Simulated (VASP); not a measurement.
# PrPb2 (P1) in VASP: further runs

Runs on PrPb2. Level: PBE. Tasks: single point.

Program: VASP 6.6.1. These are calculated values, not measurements. Logs are shortened: lines on timing, memory, paths and dates and some standing lists are left out, and cuts for length are marked.

**1. The cell of the first run**

The typed cell holds 3 atoms: a = 5.496 Å, b = 5.203 Å, c = 5.263 Å, α = 60.83°, β = 62.43°, γ = 61.36°.

**2. Single point, PBE, collinear spin, ferromagnetic start**

INCAR reads:

```
ALGO = Normal
EDIFF = 1E-6
ENCUT = 600
GGA = PE
GGA_COMPAT = F
ISIF = 2
ISMEAR = -1
ISPIN = 2
LASPH = T
LCHARG = F
LMAXMIX = 6
LORBIT = 11
LREAL = F
LWAVE = F
MAGMOM = 1.5 0 0
NBANDS = 32
NELM = 200
PREC = Accurate
SIGMA = 0.15
```

KPOINTS reads:

```
Automatic mesh
0
Gamma
  2 2 2
  0.5 0.5 0.5
```

POSCAR reads:

```
PrPb2
1.0
   -3.8637230000     -0.2024670000      3.9038850000
    0.0016340000      3.6553870000      3.7030530000
   -3.7251830000      3.7176790000     -0.0639270000
Pr Pb
1 2
Direct
    0.4214080000      0.0585070000      0.4020980000
    0.6420520000      0.2773410000      0.6161760000
    1.1755560000      0.8183670000      1.1472960000
```

Potentials or basis: VASP PAW PBE potentials, release 64 (Pr, Pb_d).

On the command line:

```bash
> cat potpaw_PBE.64/Pr/POTCAR potpaw_PBE.64/Pb_d/POTCAR > POTCAR
> mpirun -np 1 vasp_std > vasp.out
```

OUTCAR:

```text
EDIFF = 1E-6
   ENCUT = 600
   GGA = PE
   ISIF = 2
   ISMEAR = -1
   ISPIN = 2
   LASPH = T
   LORBIT = 11
   LREAL = F
   NELM = 200
   PREC = Accurate

 ion  position               nearest neighbor table
   1  0.421  0.059  0.402-   2 2.81   3 3.18   3 3.26   3 3.27   2 3.37   2 3.46   3 3.47   2 3.61

   2  0.642  0.277  0.616-   1 2.81   1 3.37   1 3.46   3 3.57   3 3.57   3 3.58   1 3.61   3 4.05
                             3 4.06   3 4.13
   3  0.176  0.818  0.147-   1 3.18   1 3.26   1 3.27   1 3.47   2 3.57   2 3.57   2 3.58   2 4.05
                             2 4.06   2 4.13

  LATTYP: Found a triclinic cell.
 ALAT       =     5.4963320860
 B/A-ratio  =     0.9942683390
 C/A-ratio  =     0.9576002726
 COS(alpha) =     0.0015318581
 COS(beta)  =     0.4628885855
 COS(gamma) =     0.5493241141

  Lattice vectors:

 A1 = (   3.8637230000,   0.2024670000,  -3.9038850000)
 A2 = (   3.8653570000,   3.8578540000,  -0.2008320000)
 A3 = (   3.7251830000,  -3.7176790000,   0.0639270000)

Analysis of symmetry for initial positions (statically):
=====================================================================
 Subroutine PRICEL returns:
 Original cell was already a primitive cell.

 Routine SETGRP: Setting up the symmetry group for a
 triclinic supercell.

 Subroutine GETGRP returns: Found  1 space group operations
 (whereof  1 operations were pure point group operations)
 out of a pool of  2 trial point group operations.

The static configuration has the point symmetry C_1 .

Analysis of symmetry for dynamics (positions and initial velocities):
=====================================================================
 Subroutine PRICEL returns:
 Original cell was already a primitive cell.

 Routine SETGRP: Setting up the symmetry group for a
 triclinic supercell.

 Subroutine GETGRP returns: Found  1 space group operations
 (whereof  1 operations were pure point group operations)
 out of a pool of  2 trial point group operations.

The dynamic configuration has the point symmetry C_1 .

Analysis of structural, dynamic, and magnetic symmetry:
=====================================================================
 Subroutine PRICEL returns:
 Original cell was already a primitive cell.

 Routine SETGRP: Setting up the symmetry group for a
 triclinic supercell.

 Subroutine GETGRP returns: Found  1 space group operations
 (whereof  1 operations were pure point group operations)
 out of a pool of  2 trial point group operations.

The overall configuration has the point symmetry C_1 .

 Subroutine INISYM returns: Found  1 space group operations
 (whereof  1 operations are pure point group operations),
 and found     1 'primitive' translations

----------------------------------------------------------------------------------------

                                     Primitive cell

  volume of cell :     110.0696

  direct lattice vectors                    reciprocal lattice vectors
    -3.863723000 -0.202467000  3.903885000    -0.127196245 -0.125324751  0.123767687
     0.001634000  3.655387000  3.703053000     0.131738897  0.134366635  0.137352257
    -3.725183000  3.717679000 -0.063927000    -0.136458714  0.130044531 -0.128310374

  length of vectors
     5.496332086  5.203312244  5.263289104     0.217263937  0.232970325  0.228026561

  position of ions in fractional coordinates (direct lattice)
     0.421408000  0.058507000  0.402098000
     0.642052000  0.277341000  0.616176000
     0.175556000  0.818367000  0.147296000

  ion indices of the primitive-cell ions
   primitive index   ion index
                 1           1
                 2           2
                 3           3

----------------------------------------------------------------------------------------

 KPOINTS: Automatic mesh

Automatic generation of k-mesh.
 Grid dimensions read from file:
 generate k-points for:    2    2    2

 Generating k-lattice:

  Cartesian coordinates                     Fractional coordinates (reciprocal lattice)
    -0.063598123 -0.062662375  0.061883843     0.500000000  0.000000000 -0.000000000
     0.065869449  0.067183318  0.068676129     0.000000000  0.500000000  0.000000000
    -0.068229357  0.065022266 -0.064155187     0.000000000 -0.000000000  0.500000000

  Length of vectors
     0.108631968  0.116485162  0.114013281

  Shift w.r.t. Gamma in fractional coordinates (k-lattice)
     0.500000000  0.500000000  0.500000000

 Subroutine IBZKPT returns following result:
 ===========================================

 Found      4 irreducible k-points:

 Following reciprocal coordinates:
            Coordinates               Weight
  0.250000  0.250000  0.250000      2.000000
 -0.250000  0.250000  0.250000      2.000000
  0.250000 -0.250000  0.250000      2.000000
 -0.250000 -0.250000  0.250000      2.000000
   k-points           NKPTS =      4   k-points in BZ     NKDIM =      4   number of bands    NBANDS=     32
   number of dos      NEDOS =    301   number of ions     NIONS =      3
   total plane-waves  NPLWV =  84672
   dimension x,y,z NGX =    48 NGY =   42 NGZ =   42
   dimension x,y,z NGXF=    96 NGYF=   84 NGZF=   84
   ions per type =               1   2
   NGX,Y,Z   is equivalent  to a cutoff of  14.52, 13.42, 13.27 a.u.
   NGXF,Y,Z  is equivalent  to a cutoff of  29.04, 26.84, 26.53 a.u.
 SYSTEM =  unknown system
   PREC   = accura    normal or accurate (medium, high low for compatibility)
   ISTART =      0    job   : 0-new  1-cont  2-samecut
   ICHARG =      2    charge: 1-file 2-atom 10-const
   ISPIN  =      2    spin polarized calculation?
   LNONCOLLINEAR =      F non collinear calculations
   LSORBIT =      F    spin-orbit coupling
   LASPH  =      T    aspherical Exc in radial PAW
   ENCUT  =  600.0 eV  44.10 Ry    6.64 a.u.  10.98 10.39 10.51*2*pi/ulx,y,z
   NELM   =    200;   NELMIN=  2; NELMDL= -5     # of ELM steps
   EDIFF  = 0.1E-05   stopping-criterion for ELM
   LREAL  =      F    real-space projection
   EDIFFG = 0.1E-04   stopping-criterion for IOM
   NSW    =      0    number of steps for IOM
   IBRION =     -1    ionic relax: 0-MD 1-quasi-New 2-CG
   NFREE  =      0    steps in history (QN), initial steepest desc. (CG)
   ISIF   =      2    stress and relaxation
   ISYM   =      2    0-nonsym 1-usesym 2-fastsym
   POTIM  = 0.5000    time-step for ionic-motion
   TEBEG  =    0.0;   TEEND  =   0.0 temperature during run
   PSTRESS=    0.0 pullay stress
   NELECT =      41.0000    total number of electrons
   NUPDOWN=      -1.0000    fix difference up-down
   EMIN   =  10.00;   EMAX   =-10.00  energy-range for DOS
   EFERMI =   0.00;   METHOD = LEGACY
   ISMEAR =    -1;   SIGMA  =   0.15  broadening in eV -4-tet -1-fermi 0-gaus
   EFERMI_NEDOS =   21; number of points for ismear=-14 and -15
   IALGO  =     38    algorithm
   IMIX   =      4    mixing-type and parameters
     AMIX     =   0.40;   BMIX     =  1.00
     AMIX_MAG =   1.60;   BMIX_MAG =  1.00
  volume/ion in A,a.u.               =      36.69       247.60
  Fermi-wavevector in a.u.,A,eV,Ry     =   1.177914  2.225935 18.877836  1.387482
  Thomas-Fermi vector in A             =   2.314252
   LORBIT       =     11    0 simple, 1 ext, 2 COOP (PROOUT), +10 PAW based schemes
   GGA     = PE    functional components
   LHFCALC =     F    Hartree Fock is set to
   AEXX    =    0.0000 exact exchange contribution
   IVDW    =     0    specifies the selected vdW correction
   LEPSILON=     F    determine dielectric tensor
   LRPA    =     F    only Hartree local field effects (RPA)
 spin polarized calculation
  energy-cutoff  :      600.00
  volume of cell :      110.07
 maximum number of plane-waves:      3688
 NGX is ok and might be reduce to    48
   NGX = 21   NGY = 21   NGZ = 21

 number of electron      40.9999999 magnetization       2.6647273

 Free energy of the ion-electron system (eV)
  ---------------------------------------------------
  ext. energy  EPLUGINS =         0.00000000
  ---------------------------------------------------
  free energy    TOTEN  =       -13.00292226 eV

  energy without entropy =      -12.50692289  energy(sigma->0) =      -12.75492258

 E-fermi :   5.4546     XC(G=0):  -9.2033

 val. band max:        5.4503696719   @ k =   0.2500   0.2500   0.2500
 cond. band min:       5.4607673788   @ k =  -0.2500  -0.2500   0.2500
 fundamental gap:      0.0103977069
 Fermi energy:         5.4546363419

 spin component 1

 k-point     1 :       0.2500    0.2500    0.2500
  band No.  band energies     occupation
      1     -30.8023      1.00000
      2     -13.3854      1.00000
      3     -13.0187      1.00000
      4     -12.9970      1.00000
      5     -11.5911      1.00000
      6     -11.5831      1.00000
[... 24 lines left out ...]
     31       8.5661      0.00000
     32       8.8247      0.00000
[... 73 lines left out ...]
      1     -30.8017      1.00000
      2     -13.3810      1.00000
      3     -13.0041      1.00000
      4     -12.9854      1.00000
      5     -11.5898      1.00000
      6     -11.5607      1.00000
[... 24 lines left out ...]
     31       7.8191      0.00000
     32       9.2496      0.00000
 Fermi energy:         5.4546363419

 spin component 2

 k-point     1 :       0.2500    0.2500    0.2500
  band No.  band energies     occupation
      1     -29.7059      1.00000
      2     -12.7348      1.00000
      3     -12.3031      1.00000
      4     -12.2630      1.00000
      5     -11.5804      1.00000
      6     -11.5722      1.00000
[... 24 lines left out ...]
     31       8.9495      0.00000
     32       9.0961      0.00000
[... 74 lines left out ...]
      2     -12.7314      1.00000
      3     -12.2476      1.00000
      4     -12.2199      1.00000
      5     -11.5794      1.00000
      6     -11.5407      1.00000
[... 24 lines left out ...]
     31       8.2709      0.00000
     32       9.5513      0.00000

------------------------ aborting loop because EDIFF is reached ----------------------------------------

  FORCE on cell =-STRESS in cart. coord.  units (eV):
  Direction    XX          YY          ZZ          XY          YZ          ZX
  --------------------------------------------------------------------------------------
  -------------------------------------------------------------------------------------
  Total        1.2866448      1.2196767      1.4513597     -2.8680031      3.2735255     -2.0218586
  in kB       18.7284499     17.7536604     21.1260472    -41.7467614     47.6495613    -29.4302512
  external PRESSURE =      19.2027191 kB  Pullay stress =       0.0000000 kB

 VOLUME and BASIS-vectors are now :
 -----------------------------------------------------------------------------
  energy-cutoff  :      600.00
  volume of cell :      110.07
      direct lattice vectors                 reciprocal lattice vectors
    -3.863723000 -0.202467000  3.903885000    -0.127196245 -0.125324751  0.123767687
     0.001634000  3.655387000  3.703053000     0.131738897  0.134366635  0.137352257
    -3.725183000  3.717679000 -0.063927000    -0.136458714  0.130044531 -0.128310374

 POSITION                                       TOTAL-FORCE (eV/Angst)
 -----------------------------------------------------------------------------------
     -3.12600      1.62342      1.83608         1.313538     -1.328601     -1.249631
     -4.77563      3.17454      3.49412        -1.517197      1.246183      1.429968
     -1.22567      3.50350      3.70639         0.203658      0.082418     -0.180337
 -----------------------------------------------------------------------------------
    total drift:                                0.000120      0.000029     -0.000006

  FREE ENERGIE OF THE ION-ELECTRON SYSTEM (eV)
  ---------------------------------------------------
  free  energy   TOTEN  =       -13.0029222589 eV

  energy  without entropy=      -12.5069228939  energy(sigma->0) =      -12.75492258

 total charge

# of ion       s       p       d       f       tot
--------------------------------------------------
    1        1.977   5.334   0.504   2.290  10.104
    2        1.343   0.939   9.794   0.000  12.076
    3        1.335   0.911   9.790   0.000  12.036
--------------------------------------------------
tot          4.654   7.185  20.087   2.290  34.216

 magnetization (x)

# of ion       s       p       d       f       tot
--------------------------------------------------
    1       -0.014  -0.041   0.066   2.206   2.217
    2       -0.001   0.040   0.003   0.000   0.043
    3       -0.003   0.040   0.003   0.000   0.039
--------------------------------------------------
tot         -0.018   0.039   0.072   2.206   2.299
```

Wall time 9.1 min (1 thread of Intel Xeon 8259CL, shared host); peak memory 0.37 GiB.

What came out:

* Free energy: -13.0029 eV
* Pressure: 1.9 GPa
* Largest force: 2.429 eV/Å
* Net moment: 2.66 μB per cell
* Site moments: Pr +2.22; Pb +0.04 μB
* Valence electrons inside the program's atomic spheres: Pr 10.10; Pb 12.08, 12.04

Forces in eV/Å, atoms in the order of the input:
```
Pr   1.314 -1.329 -1.250
Pb  -1.517  1.246  1.430
Pb   0.204  0.082 -0.180
```

Caveat: the k points lie up to 0.73 Å⁻¹ apart; the magnetic or orbital state may not be the lowest; spin-orbit coupling is left out, which moves the levels of the heavy elements; without U or exact exchange the f levels are misplaced, which can shift volumes; forces of over 1 eV/Å act on the atoms, so gaps and moduli don't describe the material at rest.

**3. Single point, PBE, collinear spin, ferromagnetic start**

INCAR reads:

```
ALGO     = Normal         # electronic algorithm
EDIFF    = 1E-6           # SCF threshold, eV
ENCUT    = 600            # plane-wave cutoff, eV
GGA      = PE             # functional
GGA_COMPAT= F            
ISIF     = 2              # what is computed and relaxed
ISMEAR   = -1             # smearing method
ISPIN    = 2              # spin polarisation
LASPH    = T              # aspherical terms in the spheres
LCHARG   = F              # write CHGCAR
LMAXMIX  = 6              # l up to which the mixer works
LORBIT   = 11             # projections on sites
LREAL    = F              # projectors in reciprocal space
LWAVE    = F              # write WAVECAR
MAGMOM   = 3 0 0          # initial moments
NBANDS   = 32             # bands
NELM     = 200            # most SCF steps
PREC     = Accurate       # precision mode
SIGMA    = 0.15           # smearing width, eV
```

KPOINTS is that of step 2.

POSCAR is that of step 2.

Potentials or basis: VASP PAW PBE potentials, release 64 (Pr, Pb_d).

On the command line:

```bash
> cat potpaw_PBE.64/Pr/POTCAR potpaw_PBE.64/Pb_d/POTCAR > POTCAR
> mpirun -np 1 vasp_std > vasp.out
```

Run time: 6.6 min. Hardware: 1 thread of Intel Xeon 8259CL, shared host; peak memory 0.36 GiB.

The run converged. Its results:

| Quantity | Value |
| --- | --- |
| Free energy | -13.0029 eV |
| Pressure | 1.9 GPa |
| Largest force | 2.429 eV/Å |
| Net moment | 2.66 μB per cell |
| Site moments | Pr +2.22; Pb +0.04 μB |
| Valence electrons inside the program's atomic spheres | Pr 10.10; Pb 12.08, 12.04 |

Forces on the atoms (eV/Å):
```
Pr   1.314 -1.329 -1.250
Pb  -1.517  1.246  1.430
Pb   0.204  0.083 -0.180
```

Stress tensor (GPa, compression positive):
```
 1.88 -4.17 -2.94
-4.17  1.77  4.77
-2.94  4.77  2.11
```

Levels at points of the mesh, in eV from the Fermi level:
Spin up:
```csv
k point,band 18,band 19,band 20,band 21,band 22,band 23,band 24,band 25
"(0.25, 0.25, 0.25)",-1.81,-1.13,-0.32,-0.29,-0.23,0.00,0.21,0.34
```
Spin down:
| k point | band 16 | band 17 | band 18 | band 19 | band 20 | band 21 | band 22 | band 23 |
| --- | --- | --- | --- | --- | --- | --- | --- | --- |
| (0.25, 0.25, 0.25) | -7.48 | -1.82 | -1.62 | -0.81 | 0.11 | 0.21 | 0.29 | 1.57 |

Caveat: the k points lie up to 0.73 Å⁻¹ apart; the magnetic or orbital state may not be the lowest; spin-orbit coupling is left out, which moves the levels of the heavy elements; without U or exact exchange the f levels are misplaced, which can shift volumes; forces of over 1 eV/Å act on the atoms, so gaps and moduli don't describe the material at rest. The state reached can hang on the start; a lower one may exist.
